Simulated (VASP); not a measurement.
# RbPd (Fm-3m) in VASP: a series of runs

One crystal, RbPd, is run at these levels: PBE, LDA; tasks: relaxation of cell and atoms.

Everything below comes from runs of VASP 6.6.1. Logs are shortened: lines on timing, memory, paths and dates and some standing lists are left out, and cuts for length are marked.

## 1. Starting point

The structure is cubic, space group Fm-3m (No. 225). The conventional cell has a = 6.194 Å, b = 6.194 Å, c = 6.194 Å, α = 90.00°, β = 90.00°, γ = 90.00°. Rb (site symmetry m-3m) has 6 Pd at 3.10 Å as nearest neighbours. Around Pd (site symmetry m-3m) lie 6 Rb at 3.10 Å.

The cell was built by a generator and needn't be a form met in nature.

## 2. Relaxation of cell and atoms, PBE

INCAR

```
SYSTEM = RbPd
PREC = Accurate
ENCUT = 600
EDIFF = 1E-6
ISMEAR = 1
SIGMA = 0.2
LREAL = .False.
LASPH = .True.
NELM = 80
ALGO = Normal
ISIF = 3
LWAVE = .False.
LCHARG = .False.
GGA = PE
IBRION = 2
NSW = 40
EDIFFG = -0.02
```

KPOINTS

```
regular mesh
0
Gamma
  8 8 8
  0 0 0
```

POSCAR

```
RbPd
1.0
    0.0000000000      3.0967619400      3.0967619400
    3.0967619400      0.0000000000      3.0967619400
    3.0967619400      3.0967619400      0.0000000000
Rb Pd
1 1
Direct
    0.5000000000      0.5000000000      0.5000000000
    0.0000000000      0.0000000000      0.0000000000
```

Potentials or basis: VASP PAW PBE potentials, release 64 (Rb_sv, Pd).

Run with:

```sh
$ cat potpaw_PBE.64/Rb_sv/POTCAR potpaw_PBE.64/Pd/POTCAR > POTCAR
$ mpirun -np 1 vasp_std > vasp.out
```

OUTCAR:

```text
SYSTEM = RbPd
   PREC = Accurate
   ENCUT = 600
   EDIFF = 1E-6
   ISMEAR = 1
   LREAL = .False.
   LASPH = .True.
   NELM = 80
   ISIF = 3
   GGA = PE
   IBRION = 2
   NSW = 40
   EDIFFG = -0.02

 ion  position               nearest neighbor table
   1  0.500  0.500  0.500-   2 3.10   2 3.10   2 3.10   2 3.10   2 3.10   2 3.10
   2  0.000  0.000  0.000-   1 3.10   1 3.10   1 3.10   1 3.10   1 3.10   1 3.10

  LATTYP: Found a face centered cubic cell.
 ALAT       =     6.1935238800

  Lattice vectors:

 A1 = (   0.0000000000,   3.0967619400,   3.0967619400)
 A2 = (   3.0967619400,   0.0000000000,   3.0967619400)
 A3 = (   3.0967619400,   3.0967619400,   0.0000000000)

Analysis of symmetry for initial positions (statically):
=====================================================================
 Subroutine PRICEL returns:
 Original cell was already a primitive cell.

 Routine SETGRP: Setting up the symmetry group for a
 face centered cubic supercell.

 Subroutine GETGRP returns: Found 48 space group operations
 (whereof 48 operations were pure point group operations)
 out of a pool of 48 trial point group operations.

The static configuration has the point symmetry O_h .

Analysis of symmetry for dynamics (positions and initial velocities):
=====================================================================
 Subroutine PRICEL returns:
 Original cell was already a primitive cell.

 Routine SETGRP: Setting up the symmetry group for a
 face centered cubic supercell.

 Subroutine GETGRP returns: Found 48 space group operations
 (whereof 48 operations were pure point group operations)
 out of a pool of 48 trial point group operations.

The dynamic configuration has the point symmetry O_h .

 Subroutine INISYM returns: Found 48 space group operations
 (whereof 48 operations are pure point group operations),
 and found     1 'primitive' translations

----------------------------------------------------------------------------------------

                                     Primitive cell

  volume of cell :      59.3955

  direct lattice vectors                    reciprocal lattice vectors
     0.000000000  3.096761940  3.096761940    -0.161458972  0.161458972  0.161458972
     3.096761940  0.000000000  3.096761940     0.161458972 -0.161458972  0.161458972
     3.096761940  3.096761940  0.000000000     0.161458972  0.161458972 -0.161458972

  length of vectors
     4.379482735  4.379482735  4.379482735     0.279655143  0.279655143  0.279655143

  position of ions in fractional coordinates (direct lattice)
     0.500000000  0.500000000  0.500000000
     0.000000000  0.000000000  0.000000000

  ion indices of the primitive-cell ions
   primitive index   ion index
                 1           1
                 2           2

----------------------------------------------------------------------------------------

 KPOINTS: regular mesh

Automatic generation of k-mesh.
 Grid dimensions read from file:
 generate k-points for:    8    8    8

 Generating k-lattice:

  Cartesian coordinates                     Fractional coordinates (reciprocal lattice)
    -0.020182372  0.020182372  0.020182372     0.125000000  0.000000000  0.000000000
     0.020182372 -0.020182372  0.020182372     0.000000000  0.125000000  0.000000000
     0.020182372  0.020182372 -0.020182372     0.000000000  0.000000000  0.125000000

  Length of vectors
     0.034956893  0.034956893  0.034956893

  Shift w.r.t. Gamma in fractional coordinates (k-lattice)
     0.000000000  0.000000000  0.000000000

 Subroutine IBZKPT returns following result:
 ===========================================

 Found     29 irreducible k-points:

 Following reciprocal coordinates:
            Coordinates               Weight
  0.000000  0.000000  0.000000      1.000000
  0.125000  0.000000  0.000000      8.000000
  0.250000  0.000000  0.000000      8.000000
  0.375000  0.000000  0.000000      8.000000
  0.500000  0.000000  0.000000      4.000000
  0.125000  0.125000  0.000000      6.000000
[... 16 lines left out ...]
  0.500000  0.250000  0.125000     48.000000
 -0.375000  0.250000  0.125000     24.000000
 [... further k-points ...]
   k-points           NKPTS =     29   k-points in BZ     NKDIM =     29   number of bands    NBANDS=     13
   number of dos      NEDOS =    301   number of ions     NIONS =      2
   total plane-waves  NPLWV =  46656
   dimension x,y,z NGX =    36 NGY =   36 NGZ =   36
   dimension x,y,z NGXF=    72 NGYF=   72 NGZF=   72
   ions per type =               1   1
   NGX,Y,Z   is equivalent  to a cutoff of  13.67, 13.67, 13.67 a.u.
   NGXF,Y,Z  is equivalent  to a cutoff of  27.33, 27.33, 27.33 a.u.
 SYSTEM =  RbPd
   PREC   = accura    normal or accurate (medium, high low for compatibility)
   ISTART =      0    job   : 0-new  1-cont  2-samecut
   ICHARG =      2    charge: 1-file 2-atom 10-const
   ISPIN  =      1    spin polarized calculation?
   LNONCOLLINEAR =      F non collinear calculations
   LSORBIT =      F    spin-orbit coupling
   LASPH  =      T    aspherical Exc in radial PAW
   ENCUT  =  600.0 eV  44.10 Ry    6.64 a.u.   8.75  8.75  8.75*2*pi/ulx,y,z
   NELM   =     80;   NELMIN=  2; NELMDL= -5     # of ELM steps
   EDIFF  = 0.1E-05   stopping-criterion for ELM
   LREAL  =      F    real-space projection
   EDIFFG = -.2E-01   stopping-criterion for IOM
   NSW    =     40    number of steps for IOM
   IBRION =      2    ionic relax: 0-MD 1-quasi-New 2-CG
   NFREE  =      1    steps in history (QN), initial steepest desc. (CG)
   ISIF   =      3    stress and relaxation
   ISYM   =      2    0-nonsym 1-usesym 2-fastsym
   POTIM  = 0.5000    time-step for ionic-motion
   TEBEG  =    0.0;   TEEND  =   0.0 temperature during run
   PSTRESS=    0.0 pullay stress
   NELECT =      19.0000    total number of electrons
   NUPDOWN=      -1.0000    fix difference up-down
   EMIN   =  10.00;   EMAX   =-10.00  energy-range for DOS
   EFERMI =   0.00;   METHOD = LEGACY
   ISMEAR =     1;   SIGMA  =   0.20  broadening in eV -4-tet -1-fermi 0-gaus
   EFERMI_NEDOS =   21; number of points for ismear=-14 and -15
   IALGO  =     38    algorithm
   IMIX   =      4    mixing-type and parameters
     AMIX     =   0.40;   BMIX     =  1.00
     AMIX_MAG =   1.60;   BMIX_MAG =  1.00
  volume/ion in A,a.u.               =      29.70       200.41
  Fermi-wavevector in a.u.,A,eV,Ry     =   1.119631  2.115796 17.055901  1.253573
  Thomas-Fermi vector in A             =   2.256271
   LORBIT       =      0    0 simple, 1 ext, 2 COOP (PROOUT), +10 PAW based schemes
   GGA     = PE    functional components
   LHFCALC =     F    Hartree Fock is set to
   AEXX    =    0.0000 exact exchange contribution
   IVDW    =     0    specifies the selected vdW correction
   LEPSILON=     F    determine dielectric tensor
   LRPA    =     F    only Hartree local field effects (RPA)
 conjugate gradient relaxation of ions
 non-spin polarized calculation
 Methfessel and Paxton  Order N= 1 SIGMA  =   0.20
  energy-cutoff  :      600.00
  volume of cell :       59.40
 maximum number of plane-waves:      2012
   NGX = 17   NGY = 17   NGZ = 17

--------------------------------------- Ionic step        1  -------------------------------------------

 number of electron      19.0000000 magnetization

 Free energy of the ion-electron system (eV)
  ---------------------------------------------------
  ext. energy  EPLUGINS =         0.00000000
  ---------------------------------------------------
  free energy    TOTEN  =        -4.69763490 eV

  energy without entropy =       -4.69152695  energy(sigma->0) =       -4.69559892

------------------------ aborting loop because EDIFF is reached ----------------------------------------

  FORCE on cell =-STRESS in cart. coord.  units (eV):
  Direction    XX          YY          ZZ          XY          YZ          ZX
  --------------------------------------------------------------------------------------
  -------------------------------------------------------------------------------------
  Total        1.4674250      1.4674250      1.4674250     -0.0000000     -0.0000000      0.0000000
  in kB       39.5833947     39.5833947     39.5833947     -0.0000000     -0.0000000      0.0000000
  external PRESSURE =      39.5833947 kB  Pullay stress =       0.0000000 kB

 VOLUME and BASIS-vectors are now :
 -----------------------------------------------------------------------------
  energy-cutoff  :      600.00
  volume of cell :       59.40
      direct lattice vectors                 reciprocal lattice vectors
     0.000000000  3.096761940  3.096761940    -0.161458972  0.161458972  0.161458972
     3.096761940  0.000000000  3.096761940     0.161458972 -0.161458972  0.161458972
     3.096761940  3.096761940  0.000000000     0.161458972  0.161458972 -0.161458972
[... 73 lines left out ...]
 POSITION                                       TOTAL-FORCE (eV/Angst)
 -----------------------------------------------------------------------------------
      3.31138      3.31138      3.31138         0.000000      0.000000     -0.000000
      0.00000      0.00000      0.00000        -0.000000      0.000000      0.000000
 -----------------------------------------------------------------------------------
    total drift:                                0.000000      0.000000      0.000000

  FREE ENERGIE OF THE ION-ELECTRON SYSTEM (eV)
  ---------------------------------------------------
  free  energy   TOTEN  =        -4.8520152259 eV

  energy  without entropy=       -4.8437560746  energy(sigma->0) =       -4.84926218

--------------------------------------- Ionic step        4  -------------------------------------------

 number of electron      18.9999999 magnetization

 Free energy of the ion-electron system (eV)
  ---------------------------------------------------
  ext. energy  EPLUGINS =         0.00000000
  ---------------------------------------------------
  free energy    TOTEN  =        -4.85491732 eV

  energy without entropy =       -4.84716434  energy(sigma->0) =       -4.85233299

 E-fermi :   1.3028     XC(G=0):  -7.9639

 val. band max:        1.2802351850   @ k =   0.5000   0.5000   0.0000
 cond. band min:       1.3101222529   @ k =   0.5000   0.3750   0.0000
 fundamental gap:      0.0298870679
 Fermi energy:         1.3028418191

 k-point     1 :       0.0000    0.0000    0.0000
  band No.  band energies     occupation
      1     -25.5603      2.00000
      2      -9.6197      2.00000
      3      -9.6197      2.00000
      4      -9.6197      2.00000
      5      -1.0256      2.00000
      6       0.1148      2.00000
      7       0.1148      2.00000
      8       0.1361      2.00000
      9       0.1361      2.00000
     10       0.1361      2.00000
     11       7.3684      0.00000
     12       7.3684      0.00000
     13       7.3684      0.00000

 k-point     2 :       0.1250    0.0000    0.0000
  band No.  band energies     occupation
      1     -25.5586      2.00000
      2      -9.6577      2.00000
      3      -9.6268      2.00000
      4      -9.6268      2.00000
      5      -0.8052      2.00000
      6       0.1414      2.00000
      7       0.1539      2.00000
      8       0.1539      2.00000
      9       0.1706      2.00000
     10       0.1706      2.00000
     11       6.3818      0.00000
[... 339 lines left out ...]
 k-point    24 :      -0.3750    0.2500    0.1250
  band No.  band energies     occupation
      1     -25.5469      2.00000
      2      -9.8258      2.00000
      3      -9.7150      2.00000
      4      -9.6825      2.00000
      5       0.1805      2.00000
      6       0.2580      2.00000
      7       0.2835      2.00000
      8       0.3762      2.00000
      9       0.4404      2.00000
     10       1.7835     -0.00353
     11       2.8783     -0.00000
     12       4.6721     -0.00000
     13       5.4522      0.00000

 [... further k-points ...]

------------------------ aborting loop because EDIFF is reached ----------------------------------------

  FORCE on cell =-STRESS in cart. coord.  units (eV):
  Direction    XX          YY          ZZ          XY          YZ          ZX
  --------------------------------------------------------------------------------------
  -------------------------------------------------------------------------------------
  Total        0.0273673      0.0273673      0.0273673     -0.0000000      0.0000000     -0.0000000
  in kB        0.5860907      0.5860907      0.5860907     -0.0000000      0.0000000     -0.0000000
  external PRESSURE =       0.5860907 kB  Pullay stress =       0.0000000 kB

 VOLUME and BASIS-vectors are now :
 -----------------------------------------------------------------------------
  energy-cutoff  :      600.00
  volume of cell :       74.81
      direct lattice vectors                 reciprocal lattice vectors
    -0.000000000  3.344382856  3.344382856    -0.149504414  0.149504414  0.149504414
     3.344382856 -0.000000000  3.344382856     0.149504414 -0.149504414  0.149504414
     3.344382856  3.344382856  0.000000000     0.149504414  0.149504414 -0.149504414

 POSITION                                       TOTAL-FORCE (eV/Angst)
 -----------------------------------------------------------------------------------
      3.34438      3.34438      3.34438         0.000000      0.000000      0.000000
      6.68877      6.68877      6.68877         0.000000     -0.000000     -0.000000
 -----------------------------------------------------------------------------------
    total drift:                                0.000000      0.000000      0.000000

  FREE ENERGIE OF THE ION-ELECTRON SYSTEM (eV)
  ---------------------------------------------------
  free  energy   TOTEN  =        -4.8549173171 eV

  energy  without entropy=       -4.8471643386  energy(sigma->0) =       -4.85233299

 reached required accuracy - stopping structural energy minimisation
```

Run time: 82 s. Hardware: 1 thread of Intel Xeon Platinum 8488C (Sapphire Rapids), shared host; peak memory 0.22 GiB.

Results:

```yaml
Free_energy: -4.8549 eV
Relaxed_volume: 37.41 Å³/atom
Relaxed_cell: a = 4.730 Å, b = 4.730 Å, c = 4.730 Å, α = 60.00°, β = 60.00°, γ = 60.00°
Space_group_after_relaxing_to_0.05_Å: Fm-3m (No. 225)
Energy_gained_by_relaxing: 78.6 meV/atom
Ionic_steps: 4
Pressure_after_relaxing: 0.1 GPa
Band_gap_on_the_k_mesh: none (metal or under the smearing width)
```

Step by step:
```
step  energy change (eV)  largest force (eV/Å)  pressure (GPa)  volume (Å³)
   1              0.0000                0.0000            3.96        59.40
   2             -0.1124                0.0000            1.74        65.93
   3             -0.1544                0.0000            0.38        72.62
   4             -0.1573                0.0000            0.06        74.81
```

Final structure:
```cif
data_structure
_symmetry_space_group_name_H-M 'P 1'
_symmetry_Int_Tables_number 1
_cell_length_a 4.7297
_cell_length_b 4.7297
_cell_length_c 4.7297
_cell_angle_alpha 60.000
_cell_angle_beta 60.000
_cell_angle_gamma 60.000
_cell_volume 74.81
loop_
_atom_site_label
_atom_site_type_symbol
_atom_site_fract_x
_atom_site_fract_y
_atom_site_fract_z
_atom_site_occupancy
Rb1 Rb 0.50000 0.50000 0.50000 1
Pd1 Pd 0.00000 0.00000 0.00000 1
```

Levels at points of the mesh, in eV from the Fermi level:
```csv
k point,band 8,band 9,band 10,band 11,band 12,band 13
"(0.00, 0.00, 0.00)",-1.17,-1.17,-1.17,6.07,6.07,6.07
"(0.50, 0.00, 0.00)",-0.84,-0.84,0.61,0.80,3.99,3.99
"(0.50, 0.50, 0.00)",-0.82,-0.82,-0.02,2.34,4.38,5.19
```

Caveat: the volume moved by over 15 % at a fixed basis, so the end points are rough.

## 3. Relaxation of cell and atoms, LDA

INCAR

```
PREC = Accurate ; ENCUT = 600
EDIFF = 1E-6 ; ISMEAR = 1
SIGMA = 0.2 ; LREAL = F
LASPH = T ; NELM = 60
ALGO = Normal ; ISIF = 3
LWAVE = F ; LCHARG = F
IBRION = 2 ; NSW = 60
EDIFFG = -0.02
```

KPOINTS

```
regular mesh
0
Gamma
  8 8 8
```

POSCAR is that of step 2.

Potentials or basis: VASP PAW LDA potentials, release 64 (Rb_sv, Pd).

Run with:

```sh
$ cat potpaw_LDA.64/Rb_sv/POTCAR potpaw_LDA.64/Pd/POTCAR > POTCAR
$ mpirun -np 1 vasp_std > vasp.out
```

Run time: 42 s. Hardware: 1 thread of Intel Xeon Platinum 8488C (Sapphire Rapids), shared host; peak memory 0.19 GiB.

The run converged. Its results:

```yaml
Free_energy: -5.9291 eV
Relaxed_volume: 29.18 Å³/atom
Relaxed_cell: a = 4.354 Å, b = 4.354 Å, c = 4.354 Å, α = 60.00°, β = 60.00°, γ = 60.00°
Space_group_after_relaxing_to_0.05_Å: Fm-3m (No. 225)
Energy_gained_by_relaxing: 0.6 meV/atom
Ionic_steps: 3
Pressure_after_relaxing: 0.0 GPa
Band_gap_on_the_k_mesh: none (metal or under the smearing width)
```

The path:
| step | energy change (eV) | largest force (eV/Å) | pressure (GPa) | volume (Å³) |
| --- | --- | --- | --- | --- |
| 1 | 0.0000 | 0.0000 | -0.35 | 59.40 |
| 2 | -0.0009 | 0.0000 | -0.17 | 58.84 |
| 3 | -0.0011 | 0.0000 | 0.00 | 58.35 |

Final structure:
```
Rb Pd
1.0
     0.00000    3.07852    3.07852
     3.07852    0.00000    3.07852
     3.07852    3.07852    0.00000
Rb Pd
1 1
Direct
  0.50000 0.50000 0.50000
  0.00000 0.00000 0.00000
```

Levels at points of the mesh, in eV from the Fermi level:
```csv
k point,band 6,band 7,band 8,band 9,band 10,band 11,band 12,band 13
"(0.00, 0.00, 0.00)",-1.80,-1.80,-1.77,-1.77,-1.77,6.49,6.49,6.49
"(0.50, 0.00, 0.00)",-1.39,-1.39,-1.14,-1.14,0.45,1.09,3.92,3.92
"(0.50, 0.50, 0.00)",-1.68,-1.59,-1.20,-1.20,-0.32,2.77,4.64,6.05
```

## 4. For comparison

An earlier run on the cell as given: functional PBE; potentials or basis VASP PAW PBE potentials, release 64 (Rb_sv, Pd); cutoff 520 eV; k mesh 8 × 8 × 8; occupations fermi-dirac, width 0.05 eV; no spin polarisation.

* Pressure: 4.0 GPa
* Band gap on the k mesh: none (metal or under the smearing width)

## 5. Overview

```csv
task,level,potentials or basis,cell,cutoff (eV),smearing,gap on the mesh (eV),pressure (GPa),relaxed volume (Å³/atom)
relaxation of cell and atoms,PBE,"VASP PAW PBE potentials, release 64 (Rb_sv, Pd)",relaxed,600,methfessel-paxton 0.2 eV,none,0.1,37.41
relaxation of cell and atoms,LDA,"VASP PAW LDA potentials, release 64 (Rb_sv, Pd)",relaxed,600,methfessel-paxton 0.2 eV,none,0.0,29.18
single point,PBE,"VASP PAW PBE potentials, release 64 (Rb_sv, Pd)",as given,520,fermi-dirac 0.05 eV,none,4.0,-
```

Alike in all rows: no spin polarisation; k mesh 8 × 8 × 8.

Caveats: the volume moved by over 15 % at a fixed basis, so the end points are rough (some runs).

Total energies depend on the potentials used, so only differences within one code and one set of settings carry meaning.
